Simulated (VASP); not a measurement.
Method: PBEsol GGA, VASP's PBE PAW potentials (set 64) (plane waves; VASP).

VASP input:

### INCAR
```
SYSTEM = IrO2
PREC = Accurate; ENCUT = 400; LREAL = .False.
LASPH = .True.
EDIFF = 1E-6; NELM = 100; ALGO = Normal
LMAXMIX = 6
ISMEAR = -1; SIGMA = 0.05
GGA = PS
ISIF = 2
LWAVE = .False.; LCHARG = .False.
```

POSCAR:
```
IrO2
4.410
  1.0000000000   0.0000000000   0.0000000000
  0.0000000000   1.0000000000   0.0000000000
  0.0000000000   0.0000000000   0.7000000000
Ir O
2 4
Direct
  0.0000000000   0.0000000000   0.0000000000
  0.5000000000   0.5000000000   0.5000000000
  0.3080000000   0.3080000000   0.0000000000
  0.8080000000   0.1920000000   0.5000000000
  0.1920000000   0.8080000000   0.5000000000
  0.6920000000   0.6920000000   0.0000000000
```

File KPOINTS:
```
K-points
0
gamma
  5 5 8
```

POTCAR, in this order: Ir O (PBE.64 set). Program: vasp_std.

The run wrote:

### OSZICAR
```
       N       E                     dE             d eps       ncg     rms          rms(c)
DAV:   1     0.410868857851E+03    0.41087E+03   -0.18828E+04  1508   0.137E+03
DAV:   2    -0.378823068864E+01   -0.41466E+03   -0.40592E+03  1547   0.442E+02
DAV:   3    -0.507116360371E+02   -0.46923E+02   -0.45972E+02  2110   0.145E+02
DAV:   4    -0.523839053698E+02   -0.16723E+01   -0.16598E+01  1868   0.276E+01
DAV:   5    -0.524240853824E+02   -0.40180E-01   -0.40132E-01  1940   0.432E+00    0.597E+01
DAV:   6    -0.459222370018E+02    0.65018E+01   -0.40273E+01  2243   0.580E+01    0.256E+01
DAV:   7    -0.455177729014E+02    0.40446E+00   -0.43204E+00  2280   0.240E+01    0.168E+01
DAV:   8    -0.453802132294E+02    0.13756E+00   -0.39378E-01  2406   0.725E+00    0.710E-01
DAV:   9    -0.453781847579E+02    0.20285E-02   -0.27291E-02  1793   0.116E+00    0.257E-01
DAV:  10    -0.453776310229E+02    0.55374E-03   -0.33417E-03  1959   0.708E-01    0.147E-01
DAV:  11    -0.453776055603E+02    0.25463E-04   -0.99771E-04  2081   0.254E-01    0.680E-02
DAV:  12    -0.453775787448E+02    0.26816E-04   -0.13182E-04  2105   0.104E-01    0.168E-02
DAV:  13    -0.453775795863E+02   -0.84149E-06   -0.82637E-06  1737   0.233E-02
   1 F= -.45377580E+02 E0= -.45364270E+02  d E =-.266182E-01
```

OUTCAR:
```
------------------------ aborting loop because EDIFF is reached ----------------------------------------
  FORCE on cell =-STRESS in cart. coord.  units (eV):
  Direction    XX          YY          ZZ          XY          YZ          ZX
  --------------------------------------------------------------------------------------
  Total        4.3221129      4.3221129      7.8689758      0.0000000      0.0000000      0.0000000
  in kB      115.3434361    115.3434361    209.9979159      0.0000000      0.0000000      0.0000000
  external PRESSURE =     146.8949294 kB  Pullay stress =       0.0000000 kB
  volume of cell :       60.04
      direct lattice vectors                 reciprocal lattice vectors
     4.410000000  0.000000000  0.000000000     0.226757370  0.000000000  0.000000000
     0.000000000  4.410000000  0.000000000     0.000000000  0.226757370  0.000000000
     0.000000000  0.000000000  3.087000000     0.000000000  0.000000000  0.323939099
  FREE ENERGIE OF THE ION-ELECTRON SYSTEM (eV)
  ---------------------------------------------------
  free  energy   TOTEN  =       -45.3775795863 eV

  energy  without entropy=      -45.3509613810  energy(sigma->0) =      -45.36427048
```
(Selected blocks of OUTCAR.)

At this cut-off the stress carries a Pulay error, which pulls relaxed volumes low.

The structure is a typed IrO2 crystal (P4_2/mnm). The cell was not relaxed at this level, and its volume differs by -5.9 % from the start's.
